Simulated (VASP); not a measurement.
A convergence study with VASP on In (bct): a few settings are varied, all else stays as given below, so the limit is that of these other settings. The cell's lengths are 1 % over those of the tabulated start, yet the converged pressure is positive: at these settings the cell is still somewhat smaller than at equilibrium.

```
In
1.0
   -1.64125     1.64125     2.49975
    1.64125    -1.64125     2.49975
    1.64125     1.64125    -2.49975
In
1
Cartesian
  0.00000   0.00000   0.00000
```

Level of theory: PBE GGA, VASP's PBE PAW potentials (set 64) (plane waves; VASP). The last row used: 550 eV cut-off, 13×13×13 Γ-centred mesh, first-order Methfessel-Paxton smearing of 0.10 eV, potentials In_d.

```json
[
 {"setting": "ALGO = Normal, EDIFF = 1E-2", "E (eV/atom)": "-2.5603", "pressure (GPa)": "4.22", "electronic steps": "7"},
 {"setting": "ALGO = Normal, EDIFF = 1E-3", "E (eV/atom)": "-2.5601", "pressure (GPa)": "0.15", "electronic steps": "8"},
 {"setting": "ALGO = Normal, EDIFF = 1E-4", "E (eV/atom)": "-2.5602", "pressure (GPa)": "0.72", "electronic steps": "9"},
 {"setting": "ALGO = Normal, EDIFF = 1E-5", "E (eV/atom)": "-2.5602", "pressure (GPa)": "0.70", "electronic steps": "9"},
 {"setting": "ALGO = Normal, EDIFF = 1E-6", "E (eV/atom)": "-2.5602", "pressure (GPa)": "0.75", "electronic steps": "10"},
 {"setting": "ALGO = Normal, EDIFF = 1E-7", "E (eV/atom)": "-2.5602", "pressure (GPa)": "0.76", "electronic steps": "11"},
 {"setting": "ALGO = Normal, EDIFF = 1E-8", "E (eV/atom)": "-2.5602", "pressure (GPa)": "0.77", "electronic steps": "13"},
 {"setting": "ALGO = Normal, EDIFF = 1E-9", "E (eV/atom)": "-2.5602", "pressure (GPa)": "0.77", "electronic steps": "14"},
 {"setting": "ALGO = Fast, EDIFF = 1E-2", "E (eV/atom)": "-2.5601", "pressure (GPa)": "4.94", "electronic steps": "7"},
 {"setting": "ALGO = Fast, EDIFF = 1E-3", "E (eV/atom)": "-2.5601", "pressure (GPa)": "-0.33", "electronic steps": "8"},
 {"setting": "ALGO = Fast, EDIFF = 1E-4", "E (eV/atom)": "-2.5601", "pressure (GPa)": "1.53", "electronic steps": "9"},
 {"setting": "ALGO = Fast, EDIFF = 1E-5", "E (eV/atom)": "-2.5602", "pressure (GPa)": "0.87", "electronic steps": "12"},
 {"setting": "ALGO = Fast, EDIFF = 1E-6", "E (eV/atom)": "-2.5602", "pressure (GPa)": "0.71", "electronic steps": "14"},
 {"setting": "ALGO = Fast, EDIFF = 1E-7", "E (eV/atom)": "-2.5602", "pressure (GPa)": "0.73", "electronic steps": "15"},
 {"setting": "ALGO = Fast, EDIFF = 1E-8", "E (eV/atom)": "-2.5602", "pressure (GPa)": "0.77", "electronic steps": "23"},
 {"setting": "ALGO = Fast, EDIFF = 1E-9", "E (eV/atom)": "-2.5602", "pressure (GPa)": "0.77", "electronic steps": "24"},
 {"setting": "ALGO = All, EDIFF = 1E-2", "E (eV/atom)": "-2.5596", "pressure (GPa)": "0.29", "electronic steps": "8"},
 {"setting": "ALGO = All, EDIFF = 1E-3", "E (eV/atom)": "-2.5600", "pressure (GPa)": "0.98", "electronic steps": "9"},
 {"setting": "ALGO = All, EDIFF = 1E-4", "E (eV/atom)": "-2.5602", "pressure (GPa)": "0.90", "electronic steps": "11"},
 {"setting": "ALGO = All, EDIFF = 1E-5", "E (eV/atom)": "-2.5602", "pressure (GPa)": "0.77", "electronic steps": "12"},
 {"setting": "ALGO = All, EDIFF = 1E-6", "E (eV/atom)": "-2.5602", "pressure (GPa)": "0.79", "electronic steps": "15"},
 {"setting": "ALGO = All, EDIFF = 1E-7", "E (eV/atom)": "-2.5602", "pressure (GPa)": "0.77", "electronic steps": "17"},
 {"setting": "ALGO = All, EDIFF = 1E-8", "E (eV/atom)": "-2.5602", "pressure (GPa)": "0.77", "electronic steps": "19"},
 {"setting": "ALGO = All, EDIFF = 1E-9", "E (eV/atom)": "-2.5602", "pressure (GPa)": "0.77", "electronic steps": "19"}
]
```

Left out are rungs that failed or repeat a setting and relaxations that didn't move; long series are thinned to 24 rows.

The compound is In in the bct structure. The cell was not relaxed at this level.
